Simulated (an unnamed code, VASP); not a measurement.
# Cross-check of GaAs between VASP and the unnamed code, part 2 of 3

One calculation is typed for both programs; each brings its own data sets. How far apart do they land? The cell is taken from a series of runs on this material, whose earlier steps may have relaxed, scaled, displaced or heated it; both programs get it as it stands.

VASP 6.6.1 and the unnamed code.

So far: Set-up; the unnamed code: zone-centre phonons, PBEsol, pair 1.

## Step 3: VASP: zone-centre phonons, PBEsol, pair 1

Level of this step: PBEsol; plane waves and PAW (Ga_d, As) (VASP).

The same cell, functional and mesh now go to VASP, with its own data sets.

Lines of VASP's logs that name or quote its potential files are left out.

INCAR

```
SYSTEM = GaAs
PREC = Accurate
ENCUT = 500
EDIFF = 1E-08
NELM = 120
ISMEAR = 0
SIGMA = 0.01
LREAL = .FALSE.
ALGO = Normal
GGA = PS
NBANDS = 15
LORBIT = 11
LWAVE = .FALSE.
LCHARG = .FALSE.
ISIF = 2
IBRION = 8
LASPH = .TRUE.
GGA_COMPAT = .FALSE.
EFERMI = MIDGAP
NELMDL = -8
KPAR = 2
```

POSCAR

```
GaAs
1.0
    4.0308189684      0.0000000000      0.0000000000
   -2.0154094842      3.4562293313      0.0000000000
    0.0000000000      0.0000000000     24.9000000000
Ga As
1 1
Direct
    0.3327861828      0.6655723655      0.4126112173
    0.6672138173      0.3344276345      0.3906016341
```

KPOINTS

```
Automatic mesh
0
Gamma
9 9 1
0 0 0
```

The projector-augmented-wave data sets are Ga_d and As (PBE family, release 64).

Launch:

```console
$ mpirun -np 2 vasp_std
```

Numbers of over 12 decimals in the logs are rounded to 6 here.

The log of the run:

```text
[banner, memory and clock lines left out]
running    2 mpi-ranks, on    1 nodes
 distrk:  each k-point on    1 cores,    2 groups
 distr:  one band on    1 cores,    1 groups

 POSCAR found type information on POSCAR GaAs
 POSCAR found :  2 types and       2 ions
|                                                                             |
|               ----> ADVICE to this user running VASP <----                  |
|                                                                             |
|     You enforced a specific xc type in the INCAR file but a different       |
|     [... a line on the potential file left out ...]
|     I HOPE YOU KNOW WHAT YOU ARE DOING!                                     |
|                                                                             |

 LDA part: xc-table for (Slater+PW92), standard interpolation
 POSCAR, INCAR and KPOINTS ok, starting setup
 FFT: planning ... GRIDC
 FFT: planning ... GRID_SOFT
 FFT: planning ... GRID
 WAVECAR not read
 entering main loop
       N       E                     dE             d eps       ncg     rms          rms(c)
DAV:   1     0.780779166454E+02    0.78078E+02   -0.68660E+03   894   0.830E+02
DAV:   2    -0.239015382559E+00   -0.78317E+02   -0.75050E+02   913   0.172E+02
DAV:   3    -0.812984772583E+01   -0.78908E+01   -0.78481E+01   948   0.558E+01
DAV:   4    -0.846934260745E+01   -0.33949E+00   -0.33910E+00  1141   0.128E+01
DAV:   5    -0.847292202198E+01   -0.35794E-02   -0.35780E-02   963   0.116E+00
DAV:   6    -0.847306318302E+01   -0.14116E-03   -0.14116E-03  1128   0.245E-01
DAV:   7    -0.847306400471E+01   -0.82169E-06   -0.82167E-06  1013   0.185E-02
DAV:   8    -0.847306404357E+01   -0.38866E-07   -0.38833E-07  1177   0.404E-03    0.312E+00
DAV:   9    -0.817316779251E+01    0.29990E+00   -0.58766E-01  1190   0.111E+01    0.179E+00
DAV:  10    -0.812268476311E+01    0.50483E-01   -0.16640E-01  1009   0.286E+00    0.527E-01
DAV:  11    -0.811661165776E+01    0.60731E-02   -0.22770E-02   995   0.170E+00    0.196E-01
DAV:  12    -0.811496219083E+01    0.16495E-02   -0.37627E-03  1003   0.516E-01    0.862E-02
DAV:  13    -0.811481943142E+01    0.14276E-03   -0.50226E-04   995   0.208E-01    0.489E-02
DAV:  14    -0.811454890764E+01    0.27052E-03   -0.84437E-04   953   0.189E-01    0.249E-02
[...]
DAV:  22    -0.811563452814E+01   -0.77823E-05   -0.22617E-07   939   0.214E-03    0.486E-04
DAV:  23    -0.811563801562E+01   -0.34875E-05   -0.15264E-07   939   0.139E-03    0.113E-04
DAV:  24    -0.811563890629E+01   -0.89066E-06   -0.19563E-08   802   0.588E-04    0.119E-04
DAV:  25    -0.811563913912E+01   -0.23283E-06   -0.38009E-09   751   0.302E-04    0.630E-05
DAV:  26    -0.811563924575E+01   -0.10663E-06   -0.12242E-09   753   0.199E-04    0.147E-05
DAV:  27    -0.811563927701E+01   -0.31268E-07   -0.22693E-10   704   0.136E-04    0.176E-05
DAV:  28    -0.811563929574E+01   -0.18726E-07   -0.13089E-11   676   0.603E-05    0.426E-06
DAV:  29    -0.811563929647E+01   -0.73487E-09    0.31149E-10   774   0.336E-05
   1 F= -.81156393E+01 E0= -.81156393E+01  d E =0.000000E+00
 Linear response reoptimize wavefunctions to high precision
DAV:   1    -0.811563929898E+01   -0.25002E-08    0.32103E-10   711   0.230E-05
DAV:   2    -0.811563929902E+01   -0.41837E-10    0.33703E-10   753   0.134E-05
 Linear response DOF=           6
 Linear response progress:
  Degree of freedom:   1/  6
       N       E                     dE             d eps       ncg     rms          rms(c)
RMM:   1    -0.166485396822E+00   -0.16649E+00   -0.23988E-02  1525   0.778E+00
RMM:   2    -0.164596730614E+00    0.18887E-02   -0.35400E-02  2357   0.142E+00    0.497E-02
RMM:   3    -0.164588376160E+00    0.83545E-05   -0.26445E-03  2492   0.352E-01    0.354E-02
RMM:   4    -0.164397462916E+00    0.19091E-03   -0.26465E-04  2515   0.130E-01    0.979E-03
RMM:   5    -0.164337710009E+00    0.59753E-04   -0.48017E-05  2524   0.513E-02    0.165E-03
RMM:   6    -0.164335646275E+00    0.20637E-05   -0.11037E-05  2650   0.225E-02    0.474E-04
RMM:   7    -0.164335685695E+00   -0.39420E-07   -0.21963E-06  2657   0.104E-02    0.131E-04
RMM:   8    -0.164335250326E+00    0.43537E-06   -0.10712E-06  2647   0.513E-03    0.740E-05
RMM:   9    -0.164335256639E+00   -0.63128E-08   -0.36971E-07  2658   0.262E-03    0.286E-05
RMM:  10    -0.164335340570E+00   -0.83932E-07   -0.73505E-08  2697   0.137E-03    0.243E-05
RMM:  11    -0.164335518355E+00   -0.17778E-06   -0.34002E-08  2610   0.729E-04    0.111E-05
RMM:  12    -0.164335549485E+00   -0.31129E-07   -0.90845E-09  2651   0.390E-04    0.109E-05
RMM:  13    -0.164335595889E+00   -0.46404E-07   -0.59615E-09  2615   0.215E-04    0.856E-06
RMM:  14    -0.164335683886E+00   -0.87997E-07    0.42070E-10  2529   0.123E-04    0.153E-06
RMM:  15    -0.164335692846E+00   -0.89603E-08   -0.12246E-10  2485   0.721E-05    0.822E-07
 first order change of Fermi-energy   0.20572E-03
 force on displaced ion       1 direction 1 : -11.077   0.004  -0.000
 Linear response progress:
  Degree of freedom:   2/  6
       N       E                     dE             d eps       ncg     rms          rms(c)
RMM:   1    -0.166502043145E+00   -0.16650E+00   -0.24026E-02   927   0.779E+00
RMM:   2    -0.164668325304E+00    0.18337E-02   -0.37615E-02  1412   0.145E+00    0.504E-02
[...]
RMM:  12    -0.164249441733E+00   -0.47689E-07   -0.31285E-08  1510   0.319E-04    0.752E-06
RMM:  13    -0.164249476747E+00   -0.35015E-07   -0.11175E-08  1533   0.181E-04    0.565E-06
RMM:  14    -0.164249529377E+00   -0.52630E-07   -0.84514E-09  1480   0.114E-04    0.113E-06
RMM:  15    -0.164249532272E+00   -0.28950E-08    0.95499E-11  1521   0.646E-05    0.107E-06
 first order change of Fermi-energy   0.66908E-03
 force on displaced ion       1 direction 2 :   0.000 -11.190   0.036
 Linear response progress:
  Degree of freedom:   3/  6
       N       E                     dE             d eps       ncg     rms          rms(c)
RMM:   1    -0.172584168230E+00   -0.17258E+00    0.27171E-01   938   0.895E+00
RMM:   2    -0.174656021561E+00   -0.20719E-02   -0.21879E-02  1334   0.120E+00    0.455E-02
RMM:   3    -0.175116727037E+00   -0.46071E-03   -0.46405E-03  1443   0.437E-01    0.267E-02
RMM:   4    -0.175058758653E+00    0.57968E-04   -0.11927E-03  1530   0.183E-01    0.104E-02
RMM:   5    -0.175046675910E+00    0.12083E-04   -0.56986E-05  1584   0.529E-02    0.417E-03
RMM:   6    -0.175053527178E+00   -0.68513E-05   -0.95370E-06  1575   0.233E-02    0.182E-03
RMM:   7    -0.175061792119E+00   -0.82649E-05   -0.29338E-06  1464   0.127E-02    0.813E-04
RMM:   8    -0.175065606058E+00   -0.38139E-05   -0.10518E-06  1604   0.649E-03    0.584E-04
RMM:   9    -0.175072754617E+00   -0.71486E-05   -0.77976E-07  1454   0.397E-03    0.364E-04
RMM:  10    -0.175072986016E+00   -0.23140E-06   -0.15680E-07  1689   0.159E-03    0.231E-04
RMM:  11    -0.175074432504E+00   -0.14465E-05   -0.28901E-07  1407   0.119E-03    0.112E-04
RMM:  12    -0.175074506016E+00   -0.73512E-07   -0.42477E-08  1565   0.499E-04    0.822E-05
RMM:  13    -0.175074639797E+00   -0.13378E-06   -0.66801E-08  1403   0.539E-04    0.436E-05
RMM:  14    -0.175074702177E+00   -0.62380E-07   -0.11545E-08  1502   0.363E-04    0.299E-05
RMM:  15    -0.175074607455E+00    0.94722E-07   -0.39322E-09  1496   0.147E-04    0.154E-05
RMM:  16    -0.175074619100E+00   -0.11645E-07   -0.10931E-09  1448   0.174E-04    0.134E-05
RMM:  17    -0.175074706006E+00   -0.86906E-07   -0.44254E-10  1507   0.990E-05    0.404E-06
RMM:  18    -0.175074697811E+00    0.81946E-08   -0.11928E-10  1437   0.384E-05    0.337E-06
 first order change of Fermi-energy   0.11204E+01
 force on displaced ion       1 direction 3 :  -0.000   0.037  -2.543
 Linear response progress:
  Degree of freedom:   4/  6
       N       E                     dE             d eps       ncg     rms          rms(c)
RMM:   1    -0.458443508309E-01   -0.45844E-01    0.54797E-02  2725   0.162E+00
RMM:   2    -0.435530095581E-01    0.22913E-02   -0.58585E-03  2169   0.495E-01    0.862E-02
RMM:   3    -0.437140927089E-01   -0.16108E-03   -0.57681E-04  2368   0.166E-01    0.461E-02
RMM:   4    -0.439446046346E-01   -0.23051E-03   -0.10196E-04  2452   0.706E-02    0.611E-03
RMM:   5    -0.439734796282E-01   -0.28875E-04   -0.11946E-05  2614   0.235E-02    0.293E-03
RMM:   6    -0.439559354413E-01    0.17544E-04   -0.20629E-06  2511   0.851E-03    0.690E-04
RMM:   7    -0.439602210199E-01   -0.42856E-05   -0.44465E-07  2667   0.330E-03    0.467E-04
RMM:   8    -0.439602695524E-01   -0.48533E-07   -0.68937E-08  2441   0.136E-03    0.100E-04
RMM:   9    -0.439601271177E-01    0.14243E-06   -0.11837E-08  2580   0.544E-04    0.401E-05
RMM:  10    -0.439601259378E-01    0.11799E-08    0.99828E-10  2635   0.221E-04    0.138E-05
 first order change of Fermi-energy  -0.36248E-03
 force on displaced ion       2 direction 1 : -11.108   0.007  -0.001
 Linear response progress:
  Degree of freedom:   5/  6
       N       E                     dE             d eps       ncg     rms          rms(c)
RMM:   1    -0.458213372682E-01   -0.45821E-01    0.53107E-02  1619   0.163E+00
RMM:   2    -0.435109543919E-01    0.23104E-02   -0.64289E-03  1342   0.491E-01    0.856E-02
RMM:   3    -0.436037126964E-01   -0.92758E-04   -0.59324E-04  1461   0.165E-01    0.459E-02
RMM:   4    -0.438270321009E-01   -0.22332E-03   -0.10593E-04  1492   0.695E-02    0.621E-03
RMM:   5    -0.438572153647E-01   -0.30183E-04   -0.12358E-05  1570   0.240E-02    0.294E-03
RMM:   6    -0.438415256075E-01    0.15690E-04   -0.28400E-06  1508   0.915E-03    0.791E-04
RMM:   7    -0.438426512003E-01   -0.11256E-05   -0.26829E-07  1622   0.360E-03    0.437E-04
RMM:   8    -0.438442628088E-01   -0.16116E-05   -0.10619E-07  1482   0.159E-03    0.115E-04
RMM:   9    -0.438439985713E-01    0.26424E-06   -0.13038E-08  1556   0.621E-04    0.425E-05
RMM:  10    -0.438440386260E-01   -0.40055E-07   -0.15050E-08  1592   0.235E-04    0.115E-05
RMM:  11    -0.438441221073E-01   -0.83481E-07   -0.51841E-10  1624   0.999E-05    0.393E-06
RMM:  12    -0.438441252076E-01   -0.31003E-08   -0.14637E-09  1508   0.448E-05    0.247E-06
 first order change of Fermi-energy  -0.12432E-02
 force on displaced ion       2 direction 2 :  -0.000 -11.222   0.029
 Linear response progress:
  Degree of freedom:   6/  6
       N       E                     dE             d eps       ncg     rms          rms(c)
RMM:   1    -0.628763936103E-01   -0.62876E-01    0.70132E-02  1563   0.111E+00
RMM:   2    -0.629740383165E-01   -0.97645E-04   -0.16917E-03  1351   0.262E-01    0.445E-02
RMM:   3    -0.629754197994E-01   -0.13815E-05   -0.22454E-04  1555   0.992E-02    0.239E-02
RMM:   4    -0.629796840081E-01   -0.42642E-05   -0.52764E-05  1581   0.461E-02    0.863E-03
RMM:   5    -0.629702794631E-01    0.94045E-05   -0.56093E-06  1622   0.148E-02    0.259E-03
RMM:   6    -0.629658307937E-01    0.44487E-05   -0.52650E-07  1572   0.453E-03    0.102E-03
RMM:   7    -0.629658832177E-01   -0.52424E-07   -0.17497E-07  1637   0.194E-03    0.544E-04
RMM:   8    -0.629663436592E-01   -0.46044E-06   -0.10425E-07  1502   0.136E-03    0.285E-04
RMM:   9    -0.629660188746E-01    0.32478E-06   -0.87316E-08  1470   0.112E-03    0.200E-04
RMM:  10    -0.629660637161E-01   -0.44842E-07   -0.10312E-07  1457   0.780E-04    0.116E-04
RMM:  11    -0.629670029513E-01   -0.93924E-06   -0.75870E-08  1509   0.782E-04    0.972E-05
RMM:  12    -0.629671078305E-01   -0.10488E-06   -0.22371E-08  1477   0.441E-04    0.372E-05
RMM:  13    -0.629671235702E-01   -0.15740E-07   -0.75048E-09  1514   0.204E-04    0.206E-05
RMM:  14    -0.629671185313E-01    0.50389E-08   -0.30992E-09  1497   0.117E-04    0.112E-05
 first order change of Fermi-energy  -0.11190E+01
 force on displaced ion       2 direction 3 :  -0.000   0.034  -2.470
 Linear response finished
```

OUTCAR, selected parts (step 3):

```text
ion  position               nearest neighbor table
   1  0.333  0.666  0.413-   2 2.38   2 2.38   2 2.38
   2  0.667  0.334  0.391-   1 2.38   1 2.38   1 2.38

  LATTYP: Found a base centered orthorhombic cell.
 ALAT       =     4.0308189684
 B/A-ratio  =     1.7149017896
 C/A-ratio  =     6.1774046900

 Subroutine GETGRP returns: Found  2 space group operations
 (whereof  2 operations were pure point group operations)

The static configuration has the point symmetry C_1h.

 Found     25 irreducible k-points:

   k-points           NKPTS =     25   k-points in BZ     NKDIM =     25   number of bands    NBANDS=     15

   dimension x,y,z NGX =    30 NGY =   30 NGZ =  192
   dimension x,y,z NGXF=    60 NGYF=   60 NGZF=  384

   ENCUT  =  500.0 eV  36.75 Ry    6.06 a.u.   7.35  7.29 45.40*2*pi/ulx,y,z

   NELECT =      18.0000    total number of electrons

 k-points in reciprocal lattice and weights: Automatic mesh
   0.00000000  0.00000000  0.00000000       0.012
   0.11111111  0.00000000  0.00000000       0.049
   0.22222222 -0.00000000  0.00000000       0.049
   0.33333333  0.00000000  0.00000000       0.049
   0.44444444 -0.00000000  0.00000000       0.049
   0.00000000  0.11111111  0.00000000       0.025
   0.11111111  0.11111111  0.00000000       0.049
   0.22222222  0.11111111  0.00000000       0.049
   0.33333333  0.11111111  0.00000000       0.049
[...]
0.00000000  0.44444444  0.00000000       0.025
   0.11111111  0.44444444  0.00000000       0.025

 average (electrostatic) potential at core
       1 -73.8232       2 -57.5381

  Total       -0.4204861     -0.1202497      0.0016273      0.0000000      0.0000665      0.0000000
  in kB       -1.9420798     -0.5553919      0.0075161      0.0000000      0.0003073      0.0000000
  external PRESSURE =      -0.8299852 kB  Pullay stress =       0.0000000 kB

  energy-cutoff  :      500.00
  volume of cell :      346.89
      direct lattice vectors                 reciprocal lattice vectors
     4.030818968  0.000000000  0.000000000     0.248088542  0.144666326  0.000000000
    -2.015409484  3.456229331  0.000000000     0.000000000  0.289332652  0.000000000
     0.000000000  0.000000000 24.900000000     0.000000000  0.000000000  0.040160643

 POSITION                                       TOTAL-FORCE (eV/Angst)
 -----------------------------------------------------------------------------------
      0.00000      2.30037     10.27402         0.000000      0.000145      0.008633
      2.01541      1.15586      9.72598         0.000000     -0.000145     -0.008633
 -----------------------------------------------------------------------------------
    total drift:                                0.000000     -0.000184      0.000612

 Eigenvectors and eigenvalues of the dynamical matrix
 ----------------------------------------------------

   1 f  =    8.708163 THz    54.715004 2PiTHz  290.473064 cm-1    36.014054 meV
             X         Y         Z           dx          dy          dz
      0.000000  2.300371 10.274019    -0.000000   -0.719199    0.002881
      2.015409  1.155859  9.725981     0.000000    0.694793   -0.002669

   2 f  =    8.663888 THz    54.436815 2PiTHz  288.996202 cm-1    35.830946 meV
             X         Y         Z           dx          dy          dz
      0.000000  2.300371 10.274019     0.719208   -0.000000    0.000000
      2.015409  1.155859  9.725981    -0.694794    0.000000   -0.000000

   3 f  =    4.119753 THz    25.885170 2PiTHz  137.420160 cm-1    17.037921 meV
             X         Y         Z           dx          dy          dz
      0.000000  2.300371 10.274019     0.000000   -0.002400   -0.724712
      2.015409  1.155859  9.725981     0.000000    0.003167    0.689041

   4 f/i=    0.006163 THz     0.038721 2PiTHz    0.205564 cm-1     0.025487 meV
             X         Y         Z           dx          dy          dz
      0.000000  2.300371 10.274019     0.694794   -0.000000   -0.000000
      2.015409  1.155859  9.725981     0.719208   -0.000000   -0.000000

   5 f/i=    0.006282 THz     0.039469 2PiTHz    0.209533 cm-1     0.025979 meV
             X         Y         Z           dx          dy          dz
      0.000000  2.300371 10.274019     0.000000    0.692404    0.057651
      2.015409  1.155859  9.725981     0.000000    0.716716    0.059753

   6 f/i=    0.029979 THz     0.188363 2PiTHz    0.999989 cm-1     0.123983 meV
             X         Y         Z           dx          dy          dz
      0.000000  2.300371 10.274019     0.000000    0.057651   -0.686630
      2.015409  1.155859  9.725981     0.000000    0.059750   -0.722250

 ELASTIC MODULI CONTR FROM IONIC RELAXATION (kBar)
 Direction    XX          YY          ZZ          XY          YZ          ZX
 --------------------------------------------------------------------------------
 XX         -40.1509     14.3672     -6.7840      0.0000    -17.2998      0.0000
 YY          14.3672    -44.4229     -6.7488     -0.0000     18.6253     -0.0000
 ZZ          -6.7840     -6.7488     -3.2898      0.0000     -0.0182      0.0000
 XY           0.0000     -0.0000      0.0000    -24.3733      0.0000    -19.7546
 YZ         -17.2998     18.6253     -0.0182      0.0000    -11.3903      0.0000
 ZX           0.0000     -0.0000      0.0000    -19.7546      0.0000    -16.0112
 --------------------------------------------------------------------------------
```

## Step 4: Comparison

Known differences besides the potentials themselves: fixed occupations in the unnamed code, narrow Gaussian smearing in VASP; the unnamed code cuts the interaction across the vacuum, VASP repeats the sheet without a dipole correction; the data sets hold 28 valence electrons in the unnamed code (on its PAW soft_1 files) and 18 in VASP; the cutoff is 420 eV in the unnamed code and 500 eV in VASP; the unnamed code makes its cores anew for this functional, VASP keeps those of its PBE data sets. Total energies have different zeros and are not compared.

The two programs side by side:

| quantity | unnamed code | VASP | difference |
| --- | --- | --- | --- |
| optical mode 1 (cm⁻¹) | 137.4 | 137.4 | -0.04 % |
| optical mode 2 (cm⁻¹) | 288.5 | 289.0 | -0.18 % |
| optical mode 3 (cm⁻¹) | 289.9 | 290.5 | -0.20 % |

Modes are paired by rising frequency, not by their patterns, so a pair may set unlike modes beside each other; they are those without the splitting of longitudinal modes. Where the cell holds vacuum, a pressure given here is an average over it and none of the material.

(Part 2 of 3 ends here.)

[Lines on the potential files, build, host, timing and source positions are cut from VASP's logs without a mark.]

[Logs are printed without paths, hosts, clocks, repeated set-up lines and the standing remarks that a program may print on its own settings, such as how far it seeks lower states.]

[Hosts, paths, dates, database ids (printed as entryN), source tags and the programs' standing remarks are cut or masked in the printed files.]

[VASP runs that did not converge can be left out without a line of their own.]
